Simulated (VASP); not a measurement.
Data:

```
CELL_PARAMETERS angstrom
      1.56880    -2.71724     0.00000
      1.56880     2.71724     0.00000
      0.00000     0.00000    10.33634
ATOMIC_POSITIONS crystal
  La 0.00000 0.00000 0.50000
  La 0.00000 0.00000 0.00000
  La 0.33333 0.66667 0.25000
  La 0.66667 0.33333 0.75000
```

These are LDA (Ceperley-Alder, Perdew-Zunger), VASP's LDA PAW potentials (set 64) (plane waves; VASP) values and carry that method's errors. Numerical set-up: 500 eV cut-off, 11×11×3 Γ-centred mesh, first-order Methfessel-Paxton smearing of 0.10 eV, potentials La.

Energy and stress use the plane-wave basis of the starting cell.

The ions, cell shape and volume at an external pressure of 30.0 GPa are relaxed. What does this cell relax into?

```
CELL_PARAMETERS angstrom
      1.52432    -2.64020     0.00000
      1.52432     2.64020     0.00000
      0.00000     0.00000    10.07734
ATOMIC_POSITIONS crystal
  La 0.00000 0.00000 0.50000
  La 0.00000 0.00000 0.00000
  La 0.33333 0.66667 0.25000
  La 0.66667 0.33333 0.75000
```
Space group P6_3/mmc (194), at a tolerance of 0.03 Å.

How do energy and volume change from the first to the last step?

The energy (σ→0) changes by +269.1 meV/atom and the volume by -8.0 %, in 10 ionic steps.

```json
[
 {"step": "1", "E(σ→0) (eV)": "-20.3615", "max force (eV/Å)": "0.000", "pressure (GPa)": "19.98", "volume (Å³)": "88.12"},
 {"step": "2", "E(σ→0) (eV)": "-16.9017", "max force (eV/Å)": "0.000", "pressure (GPa)": "54.81", "volume (Å³)": "71.69"},
 {"step": "3", "E(σ→0) (eV)": "-19.2926", "max force (eV/Å)": "0.000", "pressure (GPa)": "29.91", "volume (Å³)": "81.16"},
 {"step": "4", "E(σ→0) (eV)": "-19.2672", "max force (eV/Å)": "0.000", "pressure (GPa)": "30.18", "volume (Å³)": "81.02"},
 {"step": "5", "E(σ→0) (eV)": "-19.2631", "max force (eV/Å)": "0.000", "pressure (GPa)": "30.19", "volume (Å³)": "81.00"},
 {"step": "6", "E(σ→0) (eV)": "-19.2645", "max force (eV/Å)": "0.000", "pressure (GPa)": "30.18", "volume (Å³)": "81.00"},
 {"step": "7", "E(σ→0) (eV)": "-19.2644", "max force (eV/Å)": "0.000", "pressure (GPa)": "30.18", "volume (Å³)": "81.00"},
 {"step": "8", "E(σ→0) (eV)": "-19.2645", "max force (eV/Å)": "0.000", "pressure (GPa)": "30.18", "volume (Å³)": "81.00"},
 {"step": "9", "E(σ→0) (eV)": "-19.3063", "max force (eV/Å)": "0.000", "pressure (GPa)": "29.77", "volume (Å³)": "81.23"},
 {"step": "10", "E(σ→0) (eV)": "-19.2852", "max force (eV/Å)": "0.000", "pressure (GPa)": "29.99", "volume (Å³)": "81.11"}
]
```

The compound is La in the dhcp structure. This run relaxes it under an external pressure of 30 GPa. Symmetry was kept, so distortions that lower it aren't found.
